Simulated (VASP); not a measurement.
Data:

```
CELL_PARAMETERS angstrom
      0.00000     2.44940     2.44940
      2.44940     0.00000     2.44940
      2.44940     2.44940     0.00000
ATOMIC_POSITIONS crystal
  Eu 0.00000 0.00000 0.00000
  O  0.50000 0.50000 0.50000
```

These are MS2 meta-GGA, VASP's PBE PAW potentials (set 64) (plane waves; VASP) values and carry that method's errors. Run with 520 eV cut-off, 10×10×10 Γ-centred mesh, tetrahedra with Blöchl corrections, potentials Eu_2 O.

The 4f electrons are frozen in the core of the lanthanide potential, so 4f levels, which can set the real gap, and their magnetism are missing.

**Question.** Tabulate the total density of states (states/eV per cell) against energy (eV; zero at the valence-band maximum or, without a gap, the Fermi level).

**Answer.** 
```
E (eV) | DOS (states/eV)
    -9.95 |  0.00
    -9.23 |  0.00
    -8.63 |  0.00
    -7.91 |  0.00
    -7.31 |  0.00
    -6.59 |  0.00
    -5.87 |  0.00
    -5.27 |  0.00
    -4.55 |  0.00
    -3.95 |  0.00
    -3.23 |  0.00
    -2.63 | ## 0.20
    -1.91 | ################ 1.74
    -1.19 | ######################## 2.69
    -0.59 | ############################## 3.35
     0.13 |  0.00
     0.73 |  0.00
     1.45 |  0.00
     2.05 |  0.00
     2.77 |  0.01
     3.49 | ## 0.21
     4.09 | ### 0.32
     4.81 | #### 0.46
     5.41 | ####### 0.77
     6.13 | ######## 0.90
```
Within 2 eV below the valence-band maximum the largest weight inside VASP's projection spheres is O p, then Eu p.

The compound is EuO in the rock salt structure. It was relaxed first, which changed the volume by -13 %.
